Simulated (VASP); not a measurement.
# IrPt (P1) in VASP: single point with r2SCAN

Aim: the single point of IrPt with r2SCAN.

All numbers are computed with VASP 6.6.1; they aren't measurements. Logs are shortened: lines on timing, memory, paths and dates and some standing lists are left out, and cuts for length are marked.

### 1 The cell of the first run

The typed cell holds 2 atoms: a = 2.768 Å, b = 2.770 Å, c = 3.796 Å, α = 89.84°, β = 89.74°, γ = 89.87°.

### 2 Single point, r2SCAN

POSCAR

```
IrPt
1.0
    2.7679690000      0.0032220000      0.0064030000
    0.0032220000      2.7701010000      0.0039730000
    0.0087660000      0.0054390000      3.7961560000
Pt Ir
1 1
Direct
    0.4418910000      0.5151160000      0.5004870000
    0.0196220000      0.0060330000      0.0356140000
```

INCAR.step1

```
ALGO     = Normal         # electronic algorithm
EDIFF    = 1E-5           # SCF threshold, eV
ENCUT    = 550            # plane-wave cutoff, eV
GGA      = PE             # functional
GGA_COMPAT= F            
ISMEAR   = -1             # smearing method
LASPH    = T              # aspherical terms in the spheres
LCHARG   = F              # write CHGCAR
LREAL    = F              # projectors in reciprocal space
LWAVE    = T              # write WAVECAR
NBANDS   = 16             # bands
NELM     = 120            # most SCF steps
PREC     = Accurate       # precision mode
SIGMA    = 0.1            # smearing width, eV
```

INCAR.step2

```
ALGO     = Normal         # electronic algorithm
EDIFF    = 1E-6           # SCF threshold, eV
ENCUT    = 550            # plane-wave cutoff, eV
GGA_COMPAT= F            
ISIF     = 2              # what is computed and relaxed
ISMEAR   = -1             # smearing method
ISTART   = 1            
LASPH    = T              # aspherical terms in the spheres
LCHARG   = F              # write CHGCAR
LMIXTAU  = T            
LREAL    = F              # projectors in reciprocal space
LWAVE    = F              # write WAVECAR
METAGGA  = R2SCAN         # meta-GGA
NBANDS   = 16             # bands
NELM     = 120            # most SCF steps
PREC     = Accurate       # precision mode
SIGMA    = 0.1            # smearing width, eV
```

KPOINTS

```
Automatic mesh
0
Gamma
  6 6 5
  0 0 0.5
```

Potentials or basis: VASP PAW PBE potentials, release 64 (Pt, Ir).

The run is started by

```sh
$ cat potpaw_PBE.64/Pt/POTCAR potpaw_PBE.64/Ir/POTCAR > POTCAR
$ cp INCAR.step1 INCAR
$ mpirun -np 1 vasp_std > vasp.out
$ cp INCAR.step2 INCAR
$ mpirun -np 1 vasp_std > vasp.out
```

OUTCAR:

```text
EDIFF = 1E-6
   ENCUT = 550
   ISIF = 2
   ISMEAR = -1
   ISTART = 1
   LASPH = T
   LREAL = F
   METAGGA = R2SCAN
   NELM = 120
   PREC = Accurate

 ion  position               nearest neighbor table
   1  0.442  0.515  0.500-   2 2.52   2 2.55   2 2.71   2 2.73   2 2.74   2 2.76   2 2.93   2 2.95

   2  0.020  0.006  0.036-   1 2.52   1 2.55   1 2.71   1 2.73   1 2.74   1 2.76   1 2.93   1 2.95

  LATTYP: Found a triclinic cell.
 ALAT       =     2.7679782811
 B/A-ratio  =     1.4131076561
 C/A-ratio  =     1.9767812571
 COS(alpha) =     0.0003097538
 COS(beta)  =     0.5102607947
 COS(gamma) =     0.7060097181

  Lattice vectors:

 A1 = (  -2.7679690000,  -0.0032220000,  -0.0064030000)
 A2 = (  -2.7647470000,   2.7668790000,  -0.0024300000)
 A3 = (  -2.7799570000,  -2.7787620000,  -3.8065320000)

Analysis of symmetry for initial positions (statically):
=====================================================================
 Subroutine PRICEL returns:
 Original cell was already a primitive cell.

 Routine SETGRP: Setting up the symmetry group for a
 triclinic supercell.

 Subroutine GETGRP returns: Found  1 space group operations
 (whereof  1 operations were pure point group operations)
 out of a pool of  2 trial point group operations.

The static configuration has the point symmetry C_1 .

Analysis of symmetry for dynamics (positions and initial velocities):
=====================================================================
 Subroutine PRICEL returns:
 Original cell was already a primitive cell.

 Routine SETGRP: Setting up the symmetry group for a
 triclinic supercell.

 Subroutine GETGRP returns: Found  1 space group operations
 (whereof  1 operations were pure point group operations)
 out of a pool of  2 trial point group operations.

The dynamic configuration has the point symmetry C_1 .

 Subroutine INISYM returns: Found  1 space group operations
 (whereof  1 operations are pure point group operations),
 and found     1 'primitive' translations

----------------------------------------------------------------------------------------

                                     Primitive cell

  volume of cell :      29.1070

  direct lattice vectors                    reciprocal lattice vectors
     2.767969000  0.003222000  0.006403000     0.361278139 -0.000419019 -0.000833655
     0.003222000  2.770101000  0.003973000    -0.000419019  0.360998895 -0.000516259
     0.008766000  0.005439000  3.796156000    -0.000608932 -0.000377109  0.263426316

  length of vectors
     2.767978281  2.770105723  3.796170018     0.361279343  0.360999508  0.263427289

  position of ions in fractional coordinates (direct lattice)
     0.441891000  0.515116000  0.500487000
     0.019622000  0.006033000  0.035614000

  ion indices of the primitive-cell ions
   primitive index   ion index
                 1           1
                 2           2

----------------------------------------------------------------------------------------

 KPOINTS: Automatic mesh

Automatic generation of k-mesh.
 Grid dimensions read from file:
 generate k-points for:    6    6    5

 Generating k-lattice:

  Cartesian coordinates                     Fractional coordinates (reciprocal lattice)
     0.060213023 -0.000069837 -0.000138943     0.166666667 -0.000000000 -0.000000000
    -0.000069837  0.060166483 -0.000086043     0.000000000  0.166666667 -0.000000000
    -0.000121786 -0.000075422  0.052685263    -0.000000000 -0.000000000  0.200000000

  Length of vectors
     0.060213224  0.060166585  0.052685458

  Shift w.r.t. Gamma in fractional coordinates (k-lattice)
     0.000000000  0.000000000  0.500000000

 Subroutine IBZKPT returns following result:
 ===========================================

 Found     92 irreducible k-points:

 Following reciprocal coordinates:
            Coordinates               Weight
 -0.000000 -0.000000  0.100000      2.000000
  0.166667 -0.000000  0.100000      2.000000
  0.333333  0.000000  0.100000      2.000000
  0.500000 -0.000000  0.100000      2.000000
 -0.333333  0.000000  0.100000      2.000000
 -0.166667 -0.000000  0.100000      2.000000
[... 16 lines left out ...]
 -0.333333  0.500000  0.100000      2.000000
 -0.166667  0.500000  0.100000      2.000000
 [... further k-points ...]
   k-points           NKPTS =     92   k-points in BZ     NKDIM =     92   number of bands    NBANDS=     16
   number of dos      NEDOS =    301   number of ions     NIONS =      2
   total plane-waves  NPLWV =  17280
   dimension x,y,z NGX =    24 NGY =   24 NGZ =   30
   dimension x,y,z NGXF=    48 NGYF=   48 NGZF=   60
   ions per type =               1   1
   NGX,Y,Z   is equivalent  to a cutoff of  14.41, 14.40, 13.14 a.u.
   NGXF,Y,Z  is equivalent  to a cutoff of  28.83, 28.81, 26.28 a.u.
 SYSTEM =  unknown system
   PREC   = accura    normal or accurate (medium, high low for compatibility)
   ISTART =      1    job   : 0-new  1-cont  2-samecut
   ICHARG =      0    charge: 1-file 2-atom 10-const
   ISPIN  =      1    spin polarized calculation?
   LNONCOLLINEAR =      F non collinear calculations
   LSORBIT =      F    spin-orbit coupling
   LASPH  =      T    aspherical Exc in radial PAW
   ENCUT  =  550.0 eV  40.42 Ry    6.36 a.u.   5.29  5.30  7.26*2*pi/ulx,y,z
   NELM   =    120;   NELMIN=  2; NELMDL=  0     # of ELM steps
   EDIFF  = 0.1E-05   stopping-criterion for ELM
   LREAL  =      F    real-space projection
   EDIFFG = 0.1E-04   stopping-criterion for IOM
   NSW    =      0    number of steps for IOM
   IBRION =     -1    ionic relax: 0-MD 1-quasi-New 2-CG
   NFREE  =      0    steps in history (QN), initial steepest desc. (CG)
   ISIF   =      2    stress and relaxation
   ISYM   =      2    0-nonsym 1-usesym 2-fastsym
   POTIM  = 0.5000    time-step for ionic-motion
   TEBEG  =    0.0;   TEEND  =   0.0 temperature during run
   PSTRESS=    0.0 pullay stress
   NELECT =      19.0000    total number of electrons
   NUPDOWN=      -1.0000    fix difference up-down
   EMIN   =  10.00;   EMAX   =-10.00  energy-range for DOS
   EFERMI =   0.00;   METHOD = LEGACY
   ISMEAR =    -1;   SIGMA  =   0.10  broadening in eV -4-tet -1-fermi 0-gaus
   EFERMI_NEDOS =   21; number of points for ismear=-14 and -15
   IALGO  =     38    algorithm
   IMIX   =      4    mixing-type and parameters
     AMIX     =   0.40;   BMIX     =  1.00
     AMIX_MAG =   1.60;   BMIX_MAG =  1.00
  volume/ion in A,a.u.               =      14.55        98.21
  Fermi-wavevector in a.u.,A,eV,Ry     =   1.420126  2.683650 27.439672  2.016759
  Thomas-Fermi vector in A             =   2.541074
   LORBIT       =      0    0 simple, 1 ext, 2 COOP (PROOUT), +10 PAW based schemes
   METAGGA = R2SCAN    functional components
   LHFCALC =     F    Hartree Fock is set to
   AEXX    =    0.0000 exact exchange contribution
   IVDW    =     0    specifies the selected vdW correction
   LEPSILON=     F    determine dielectric tensor
   LRPA    =     F    only Hartree local field effects (RPA)
 non-spin polarized calculation
  energy-cutoff  :      550.00
  volume of cell :       29.11
 maximum number of plane-waves:       869
 NGX is ok and might be reduce to    24
   NGX = 11   NGY = 11   NGZ = 15

 number of electron      19.0000002 magnetization

 Free energy of the ion-electron system (eV)
  ---------------------------------------------------
  ext. energy  EPLUGINS =         0.00000000
  ---------------------------------------------------
  free energy    TOTEN  =      -103.36406383 eV

  energy without entropy =     -103.28756325  energy(sigma->0) =     -103.32581354

 E-fermi :  10.7570     XC(G=0): -14.9906

 val. band max:       10.7380009083   @ k =   0.5000   0.1667   0.3000
 cond. band min:      10.7594901222   @ k =   0.5000  -0.1667   0.3000
 fundamental gap:      0.0214892139
 Fermi energy:        10.7569970653

 k-point     1 :      -0.0000   -0.0000    0.1000
  band No.  band energies     occupation
      1      -0.2062      2.00000
      2       2.8986      2.00000
      3       3.4012      2.00000
      4       6.3356      2.00000
      5       6.5564      2.00000
      6       6.9675      2.00000
[... 8 lines left out ...]
     15      23.2781      0.00000
     16      26.8291      0.00000

 k-point     2 :       0.1667   -0.0000    0.1000
  band No.  band energies     occupation
      1       0.5443      2.00000
      2       3.2742      2.00000
      3       4.0345      2.00000
      4       6.3592      2.00000
      5       6.5638      2.00000
      6       7.1282      2.00000
[... 8 lines left out ...]
     15      24.5633      0.00000
     16      27.7402      0.00000

 k-point     3 :       0.3333    0.0000    0.1000
  band No.  band energies     occupation
      1       2.3256      2.00000
      2       3.9446      2.00000
      3       5.2403      2.00000
      4       5.8609      2.00000
      5       6.7974      2.00000
      6       6.9175      2.00000
[... 8 lines left out ...]
     15      26.3159      0.00000
     16      28.3890      0.00000

 k-point     4 :       0.5000   -0.0000    0.1000
  band No.  band energies     occupation
      1       3.5534      2.00000
      2       4.0637      2.00000
      3       5.4157      2.00000
      4       5.9864      2.00000
      5       6.6724      2.00000
      6       6.8664      2.00000
[... 8 lines left out ...]
     15      26.4079      0.00000
     16      27.5057      0.00000

 k-point     5 :      -0.3333    0.0000    0.1000
  band No.  band energies     occupation
      1       2.3185      2.00000
      2       3.8856      2.00000
      3       5.2379      2.00000
      4       5.8149      2.00000
      5       6.7684      2.00000
      6       6.9986      2.00000
[... 8 lines left out ...]
     15      25.6160      0.00000
     16      28.3927      0.00000

 k-point     6 :      -0.1667   -0.0000    0.1000
  band No.  band energies     occupation
      1       0.5446      2.00000
      2       3.2586      2.00000
      3       4.0297      2.00000
      4       6.1682      2.00000
      5       6.4958      2.00000
      6       7.4083      2.00000
[... 8 lines left out ...]
     15      24.5728      0.00000
     16      27.8302      0.00000
[... 267 lines left out ...]
 k-point    21 :       0.3333    0.5000    0.1000
  band No.  band energies     occupation
      1       3.2273      2.00000
      2       3.3672      2.00000
      3       3.9082      2.00000
      4       4.0073      2.00000
      5       8.0174      2.00000
      6       8.6998      2.00000
[... 8 lines left out ...]
     15      24.0030      0.00000
     16      24.1775      0.00000

 k-point    22 :       0.5000    0.5000    0.1000
  band No.  band energies     occupation
      1       2.8632      2.00000
      2       3.0328      2.00000
      3       3.4874      2.00000
      4       3.5109      2.00000
      5       9.8488      1.99977
      6      10.1600      1.99490
[... 8 lines left out ...]
     15      23.0099      0.00000
     16      23.0819      0.00000

 k-point    23 :      -0.3333    0.5000    0.1000
  band No.  band energies     occupation
      1       3.2957      2.00000
      2       3.4502      2.00000
      3       3.8612      2.00000
      4       3.9469      2.00000
      5       8.0833      2.00000
      6       8.7770      2.00000
[... 8 lines left out ...]
     15      24.2056      0.00000
     16      24.3992      0.00000

 k-point    24 :      -0.1667    0.5000    0.1000
  band No.  band energies     occupation
      1       4.0248      2.00000
      2       4.1110      2.00000
      3       4.9136      2.00000
      4       5.0446      2.00000
      5       5.9163      2.00000
      6       6.4753      2.00000
[... 8 lines left out ...]
     15      26.3002      0.00000
     16      26.4989      0.00000

 [... further k-points ...]

------------------------ aborting loop because EDIFF is reached ----------------------------------------

  FORCE on cell =-STRESS in cart. coord.  units (eV):
  Direction    XX          YY          ZZ          XY          YZ          ZX
  --------------------------------------------------------------------------------------
  -------------------------------------------------------------------------------------
  Total        1.6635224      2.3450180      3.2843913     -0.2669384     -0.3050103      1.2112093
  in kB       91.5676707    129.0802149    180.7875006    -14.6934789    -16.7891203     66.6703471
  external PRESSURE =     133.8117954 kB  Pullay stress =       0.0000000 kB

 VOLUME and BASIS-vectors are now :
 -----------------------------------------------------------------------------
  energy-cutoff  :      550.00
  volume of cell :       29.11
      direct lattice vectors                 reciprocal lattice vectors
     2.767969000  0.003222000  0.006403000     0.361278139 -0.000419019 -0.000833655
     0.003222000  2.770101000  0.003973000    -0.000419019  0.360998895 -0.000516259
     0.008766000  0.005439000  3.796156000    -0.000608932 -0.000377109  0.263426316

 POSITION                                       TOTAL-FORCE (eV/Angst)
 -----------------------------------------------------------------------------------
      1.22919      1.43107      1.90480         1.744193     -0.291520      2.157494
      0.05464      0.01697      0.13535        -1.744193      0.291520     -2.157494
 -----------------------------------------------------------------------------------
    total drift:                                0.000131     -0.000077     -0.000066

  FREE ENERGIE OF THE ION-ELECTRON SYSTEM (eV)
  ---------------------------------------------------
  free  energy   TOTEN  =      -103.3640638308 eV

  energy  without entropy=     -103.2875632484  energy(sigma->0) =     -103.32581354
```

It took 2.5 min on 1 thread of Intel Xeon (Emerald Rapids), shared host; peak memory 0.2 GiB.

Results:

* Free energy: -103.3641 eV
* Pressure: 13.4 GPa
* Largest force: 2.790 eV/Å
* Band gap on the k mesh: zero (an odd number of electrons rules out a gap without spin polarisation)

Forces on the atoms (eV/Å):
```
Pt   1.744 -0.292  2.157
Ir  -1.744  0.292 -2.157
```

Levels at points of the mesh, in eV from the Fermi level:
```csv
k point,band 7,band 8,band 9,band 10,band 11,band 12,band 13,band 14
"(0.00, 0.00, 0.50)",-2.98,-2.09,-1.78,-1.17,-1.07,0.10,15.97,17.04
"(0.50, 0.00, 0.50)",-1.06,-0.59,0.10,0.42,0.74,1.12,6.39,6.96
"(0.00, 0.50, 0.50)",-0.70,-0.65,-0.13,0.13,0.42,0.77,6.75,6.99
"(0.50, 0.50, 0.50)",-2.28,-1.23,-0.06,1.58,6.72,7.50,8.49,8.84
```

Caveat: the k points lie up to 0.38 Å⁻¹ apart, too coarse for converged energies and pressures of a metal; the PAW data sets were made with another functional, which shifts forces and pressure a little; spin-orbit coupling is left out, which moves the levels of the heavy elements.

The gap in the log of VASP goes by the Fermi energy; the results here count the filled bands.